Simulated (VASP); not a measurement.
Output of a VASP run:

File OSZICAR:
```
       N       E                     dE             d eps       ncg     rms          rms(c)
DAV:   1    -0.331167020654E+02   -0.33117E+02   -0.47570E-05  1672   0.767E-02    0.110E-02
DAV:   2    -0.331167009471E+02    0.11183E-05   -0.34107E-05  1688   0.140E-01    0.873E-03
DAV:   3    -0.331167004207E+02    0.52648E-06   -0.51470E-06  1032   0.544E-02    0.475E-03
DAV:   4    -0.331167003937E+02    0.26952E-07   -0.20653E-06   792   0.278E-02
   1 F= -.33116700E+02 E0= -.33116700E+02  d E =-.315409E-14
```

### OUTCAR
```
------------------------ aborting loop because EDIFF is reached ----------------------------------------
  FORCE on cell =-STRESS in cart. coord.  units (eV):
  Direction    XX          YY          ZZ          XY          YZ          ZX
  --------------------------------------------------------------------------------------
  Total       -0.7439973     -0.7348907     -0.5375307      0.0000000      0.0000000      0.0000000
  in kB       -1.6324849     -1.6125033     -1.1794543      0.0000000      0.0000000      0.0000000
  external PRESSURE =      -1.4748142 kB  Pullay stress =       0.0000000 kB
  volume of cell :      730.18
      direct lattice vectors                 reciprocal lattice vectors
     6.077279782  0.000000000  0.000000000     0.164547303  0.000000000  0.000000000
     0.000000000  4.297285719  0.000000000     0.000000000  0.232705030  0.000000000
     0.000000000  0.000000000 27.959492978     0.000000000  0.000000000  0.035766028
 POSITION                                       TOTAL-FORCE (eV/Angst)
 -----------------------------------------------------------------------------------
      5.64931      0.00000     18.67627        -0.010795      0.000000      0.014061
      3.19593      2.14864     17.31181        -0.004583      0.000000     -0.022708
      0.08209      0.00000     15.04138        -0.001865      0.000000      0.016011
      3.12073      2.14864     12.91811        -0.001865      0.000000     -0.016011
      0.15729      0.00000     10.64768        -0.004583      0.000000      0.022708
      2.61067      2.14864      9.28322        -0.010795      0.000000     -0.014061
      1.62722      0.00000     17.17811         0.007762      0.000000     -0.021325
      4.56857      2.14864     19.51241         0.010301      0.000000      0.003185
      1.58940      0.00000     12.88040        -0.000821      0.000000      0.007158
      4.62804      2.14864     15.07909        -0.000821      0.000000     -0.007158
      1.52993      0.00000      8.44709         0.010301      0.000000     -0.003185
      4.66586      2.14864     10.78138         0.007762      0.000000      0.021325
 -----------------------------------------------------------------------------------
    total drift:                                0.058944      0.000000     -0.000282
  FREE ENERGIE OF THE ION-ELECTRON SYSTEM (eV)
  ---------------------------------------------------
  free  energy   TOTEN  =       -33.1167003937 eV

  energy  without entropy=      -33.1167003937  energy(sigma->0) =      -33.11670039

 total charge

# of ion       s       p       d       tot
------------------------------------------
    1        0.348   0.243   9.331   9.923
    2        0.320   0.251   9.331   9.903
    3        0.322   0.254   9.332   9.909
    4        0.322   0.254   9.332   9.909
    5        0.320   0.251   9.331   9.903
    6        0.348   0.243   9.331   9.923
    7        1.493   2.761   0.053   4.307
    8        1.496   2.769   0.044   4.309
    9        1.494   2.757   0.051   4.302
   10        1.494   2.757   0.051   4.302
   11        1.496   2.769   0.044   4.309
   12        1.493   2.761   0.053   4.307
--------------------------------------------------
tot         10.947  18.072  56.285  85.305
```
(Selected blocks of OUTCAR.)

POSCAR:
```
CuI(110) slab
1
    6.0772797817     0.0000000000     0.0000000000
    0.0000000000     4.2972857185     0.0000000000
    0.0000000000     0.0000000000    27.9594929777
Cu I
6 6
Direct
  0.9295784369   0.0000000000   0.6679761346
  0.5258815722   0.5000000000   0.6191747463
  0.0135074993   0.0000000000   0.5379705769
  0.5135074993   0.5000000000   0.4620294231
  0.0258815722   0.0000000000   0.3808252537
  0.4295784369   0.5000000000   0.3320238654
  0.2677542450   0.0000000000   0.6143927678
  0.7517465094   0.5000000000   0.6978812193
  0.2615317373   0.0000000000   0.4606807767
  0.7615317373   0.5000000000   0.5393192233
  0.2517465094   0.0000000000   0.3021187807
  0.7677542450   0.5000000000   0.3856072322
```

Task: Reconstruct the remaining input files.

Result: Several could match; the one computed here: the input of the run itself, PBE GGA, plane waves, VASP's PBE PAW potentials (set 64).

### INCAR
```
! general
SYSTEM  = CuI(110) slab
PREC    = Normal
ENCUT   = 400
LREAL   = .False.
LASPH   = .True.

! electronic loop
EDIFF   = 1E-6
NELM    = 100
NELMIN  = 4
ALGO    = Normal
LMAXMIX = 4

! smearing
ISMEAR  = 0
SIGMA   = 0.05

! functional
GGA     = PE

! output
LWAVE   = .False.
LCHARG  = .False.
LORBIT  = 11
LVHAR   = .True.

! other
LDIPOL  = .True.
IDIPOL  = 3
DIPOL   = 0.5 0.5 0.5
```

KPOINTS:
```
Automatic mesh
0
Gamma
4 5 1
0 0 0
```

POTCAR, in this order: Cu I (PBE.64 set). Program: vasp_std. Read from the step before: WAVECAR.

The cell is a thin slab with vacuum, built from CuI (zinc blende): (110) face.
